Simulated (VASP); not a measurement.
Level of theory: PBE GGA, VASP's PBE PAW potentials (set 64) (plane waves; VASP 6.6.1).

VASP input:

File POSCAR:
```
ZnS
1
    1.9100000000    -3.3082170000     0.0000000000
    1.9100000000     3.3082170000     0.0000000000
    0.0000000000     0.0000000000     6.2600000000
Zn S
2 2
Direct
  0.6666670000   0.3333330000   0.5000000000
  0.3333330000   0.6666670000   0.0000000000
  0.6666670000   0.3333330000   0.8750000000
  0.3333330000   0.6666670000   0.3750000000
```

### INCAR
```
ALGO  =  Normal
EDIFF  =  1E-6
ENCUT  =  400
GGA  =  PE
ISIF  =  2
ISMEAR  =  0
LASPH  =  .TRUE.
LCHARG  =  .FALSE.
LMAXMIX  =  4
LREAL  =  .FALSE.
LWAVE  =  .FALSE.
NELECT  =  35.5
NELM  =  100
PREC  =  Accurate
SIGMA  =  0.05
SYSTEM  =  ZnS
```

### KPOINTS
```
Regular mesh
0
Gamma
 6 6 3
0 0 0
```

POTCAR, in this order: Zn S (PBE.64 set). Program: vasp_std.

The cell is charged, with a uniform compensating background.

Predict the energy per atom (σ→0), pressure, band gap (on the k-mesh).

| Property | Result |
|---|---|
| energy per atom (σ→0) | -3.634 eV/atom |
| band gap (on the k-mesh) | none (metal, semimetal or under 0.01 eV) |
| pressure | -7.47 GPa |

**OSZICAR**
```
...
DAV:   9    -0.145384723765E+02    0.88779E-03   -0.14762E-02   750   0.223E+00    0.174E-01
DAV:  10    -0.145384926942E+02   -0.20318E-04   -0.83168E-04   732   0.299E-01    0.139E-01
DAV:  11    -0.145386529039E+02   -0.16021E-03   -0.57233E-04   928   0.356E-01    0.565E-02
DAV:  12    -0.145386491155E+02    0.37884E-05   -0.16977E-04   758   0.190E-01    0.150E-02
DAV:  13    -0.145386461475E+02    0.29680E-05   -0.34967E-05   898   0.601E-02    0.440E-03
DAV:  14    -0.145386480663E+02   -0.19189E-05   -0.93710E-06   712   0.236E-02    0.779E-03
DAV:  15    -0.145386478963E+02    0.17003E-06   -0.22617E-07   482   0.376E-03
   1 F= -.14538648E+02 E0= -.14537219E+02  d E =-.285813E-02
```

The compound is ZnS in the wurtzite structure, the high-temperature form. Half an electron per cell was removed, which puts the Fermi level inside the valence band: the missing gap comes from these holes, and neutral ZnS is a semiconductor. The energy and pressure of a charged cell depend on the chosen zero of the potential, so they are not those of neutral ZnS. The cell was not relaxed at this level. The k-mesh is coarse (spacing up to 0.33 per Å, 2π included), so the numbers may not be converged in it. The run is one of a series of settings (NELECT = 35.5 against the base run), some of them coarse on purpose.
